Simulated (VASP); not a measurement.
Set up this calculation in VASP 6.6.1, as the native input.

```
Task                   : single point
Functional             : rev-vdW-DF2
Potentials or basis    : VASP PAW PBE potentials, release 64 (Al, O, F, H)
Cutoff                 : 400 eV
k mesh                 : 1 × 1 × 1
Occupations            : gaussian, width 0.05 eV
Spin                   : no spin polarisation
Further INCAR settings : LREAL = Auto; ALGO = Fast; EDIFF = 1e-06; NBANDS = 243; ISYM = 0
```

The structure of Al32HO48F lies in POSCAR:

```
Al32HO48F                               
1.0
    9.5180000000      0.0000000000      0.0000000000
   -4.7590000000      8.2428297932      0.0000000000
    0.0000000000      0.0000000000     23.6715122133
  Al              O               F               H             
    32    48     1     1
Selective dynamics
Direct
     0.0000000000000000    0.0000000000000000    0.1970793679999971   F   F   F
     0.3340421082901441    0.1672908515412210    0.3809183849658636   T   T   T
     0.3312846023147584    0.1666903934948440    0.2692502340133255   T   T   T
     0.1671792106394235    0.3351492004789527    0.4236884163460569   T   T   T
     0.9985057493503051    0.9997168971333193    0.3697890644276272   T   T   T
     0.3333333332999970    0.1666666667000030    0.1056121796000014   F   F   F
     0.1666666667000030    0.3333333332999970    0.1764151007999999   F   F   F
     0.1641481539328091    0.3332665585147306    0.2881574324694266   T   T   T
     0.0000000000000000    0.5000000000000000    0.1970793679999971   F   F   F
     0.3385429435205370    0.6696284414112629    0.3802626836724564   T   T   T
     0.3335839341505517    0.6668407488447070    0.2689609644397826   T   T   T
     0.1700406055347559    0.8347397791999358    0.4246230242288788   T   T   T
     0.0028274231633590    0.5024326512108093    0.3695334939368579   T   T   T
     0.3333333332999970    0.6666666667000030    0.1056121796000014   F   F   F
     0.1666666667000030    0.8333333332999970    0.1764151007999999   F   F   F
     0.1686490030228928    0.8345404998771974    0.2887367647079632   T   T   T
     0.5000000000000000    0.0000000000000000    0.1970793679999971   F   F   F
     0.8334181258611495    0.1625555382656114    0.3804329649807698   T   T   T
     0.8313885830470407    0.1639878336610548    0.2692259544209567   T   T   T
     0.6694500421668773    0.3310117115997953    0.4085589622956391   T   T   T
     0.5033529563275256    0.9973612916068170    0.3694506110498921   T   T   T
     0.8333333332999970    0.1666666667000030    0.1056121796000014   F   F   F
     0.6666666667000030    0.3333333332999970    0.1764151007999999   F   F   F
     0.6670531316769324    0.3341626389641915    0.2868306429140500   T   T   T
     0.5000000000000000    0.5000000000000000    0.1970793679999971   F   F   F
     0.8388583022112013    0.6713324572892824    0.3789912729987722   T   T   T
     0.8355139004566179    0.6691863745295062    0.2685697723202727   T   T   T
     0.6687406350892987    0.8512710875646289    0.4475227897011629   T   T   T
     0.4938915775140441    0.4974288431226074    0.3640998937803852   T   T   T
     0.8333333332999970    0.6666666667000030    0.1056121796000014   F   F   F
     0.6666666667000030    0.8333333332999970    0.1764151007999999   F   F   F
     0.6672304241888567    0.8339268381524215    0.2896508780708122   T   T   T
     0.1531200000000013    0.0000000000000000    0.1410136402000006   F   F   F
     0.0000000000000000    0.1531200000000013    0.1410136402000006   F   F   F
     0.3468799999999987    0.3468799999999987    0.1410136402000006   F   F   F
     0.4947321016616426    0.1716395488440838    0.3280300673103516   T   T   T
     0.3311698680094732    0.3207740450918266    0.3249010609105527   T   T   T
     0.1790422296135477    0.0118513413182398    0.3263380225664058   T   T   T
     0.3491187458452824    0.0099989189720081    0.4181258382758943   T   T   T
     0.9917289351230076    0.3384283869888981    0.4175795607278106   T   T   T
     0.1632270090944900    0.1555659601213330    0.4180481455083573   T   T   T
     0.0110665327973290    0.3338054279646826    0.2340172060884304   T   T   T
     0.1649586182526415    0.1792715721588938    0.2332722795350656   T   T   T
     0.3198399686896386    0.4862754644213254    0.2332040945639615   T   T   T
     0.1531200000000013    0.5000000000000000    0.1410136402000006   F   F   F
     0.0000000000000000    0.6531200000000013    0.1410136402000006   F   F   F
     0.3468799999999987    0.8468799999999987    0.1410136402000006   F   F   F
     0.4887005473981411    0.6646723429463708    0.3248103109570342   T   T   T
     0.3347211673453186    0.8230707298381014    0.3259685687731649   T   T   T
     0.1780446184661816    0.5109586821479887    0.3262335877999530   T   T   T
     0.3495715210340373    0.5081879527048130    0.4169012632427724   T   T   T
     0.9946635439503533    0.8391427395474925    0.4180803173381461   T   T   T
     0.1650880190142581    0.6547413101259082    0.4180549946049472   T   T   T
     0.0147663770964557    0.8353009802671499    0.2334132989300621   T   T   T
     0.1662529556793815    0.6796239271766424    0.2333957984439090   T   T   T
     0.3222415019142024    0.9883021914199640    0.2339629766008266   T   T   T
     0.6531200000000013    0.0000000000000000    0.1410136402000006   F   F   F
     0.5000000000000000    0.1531200000000013    0.1410136402000006   F   F   F
     0.8468799999999987    0.3468799999999987    0.1410136402000006   F   F   F
     0.9889980664896567    0.1673219982897769    0.3260100205242322   T   T   T
     0.8293456842732068    0.3254271990449306    0.3281926773863188   T   T   T
     0.6793558345451701    0.0139729441094315    0.3241624729860266   T   T   T
     0.8436888461851283    0.0030869463353140    0.4164192259873422   T   T   T
     0.4978131244486326    0.3465088537102280    0.4161079281114320   T   T   T
     0.6629523694031795    0.1507820597604156    0.4179605171799696   T   T   T
     0.5127492437498685    0.3339801805618303    0.2337939769928316   T   T   T
     0.6663247703441171    0.1803934051300431    0.2332919085571188   T   T   T
     0.8207526911415884    0.4876015036151324    0.2336035015782172   T   T   T
     0.6531200000000013    0.5000000000000000    0.1410136402000006   F   F   F
     0.5000000000000000    0.6531200000000013    0.1410136402000006   F   F   F
     0.8468799999999987    0.8468799999999987    0.1410136402000006   F   F   F
     0.9907741275875728    0.6677607018871654    0.3256173737942947   T   T   T
     0.8326001842081144    0.8194331208566700    0.3265014828352885   T   T   T
     0.6769452119249005    0.5107911339737183    0.3269637460611996   T   T   T
     0.8457832625551446    0.5115962371793618    0.4173180731814875   T   T   T
     0.4985521090058662    0.8384192132943245    0.4158998019003783   T   T   T
     0.6633910129490338    0.6621404510746279    0.4212893484549973   T   T   T
     0.5135215178302505    0.8341895908851894    0.2333284553795508   T   T   T
     0.6661457626881616    0.6785353755871244    0.2336409316012680   T   T   T
     0.8211870546722029    0.9856806238308375    0.2334847247853301   T   T   T
     0.6635846598081621    0.8269105080384056    0.5179157528937781   T   T   T
     0.6280125358578311    0.5831621212129562    0.4522164751173549   T   T   T
```

The cell was built by a generator and needn't be a form met in nature.

These files were run (other wordings do the same):

INCAR

```
PREC     = Accurate       # precision mode
ENCUT    = 400            # plane-wave cutoff, eV
EDIFF    = 1E-6           # SCF threshold, eV
ISMEAR   = 0              # smearing method
SIGMA    = 0.05           # smearing width, eV
LREAL    = Auto         
LASPH    = T              # aspherical terms in the spheres
NELM     = 80             # most SCF steps
ALGO     = Fast           # electronic algorithm
ISIF     = 2              # what is computed and relaxed
LWAVE    = F              # write WAVECAR
LCHARG   = F              # write CHGCAR
GGA      = MK             # functional
LUSE_VDW = T            
AGGAC    = 0.0          
PARAM1   = 0.1234       
PARAM2   = 0.711357     
ZAB_VDW  = -1.8867      
NBANDS   = 243            # bands
ISYM     = 0            
LUSENCCL = F
```

KPOINTS

```
regular mesh
0
Gamma
  1 1 1
```

Potentials or basis: VASP PAW PBE potentials, release 64 (Al, O, F, H).

The run is started by

```bash
$ cat potpaw_PBE.64/Al/POTCAR potpaw_PBE.64/O/POTCAR potpaw_PBE.64/F/POTCAR potpaw_PBE.64/H/POTCAR > POTCAR
$ mpirun -np 1 vasp_gam > vasp.out
```

Results of the run:

```yaml
Largest_force: 6.362 eV/Å
Band_gap_on_the_k_mesh: 0.46 eV, direct
```

Caveat: the PAW data sets were made with another functional, which shifts forces and pressure a little.

Run time: 4.6 min on 1 × NVIDIA H100 80GB with 1 thread of AMD EPYC 7R13 Processor (Zen 3), with other jobs on the host, peak memory 1.9 GiB.
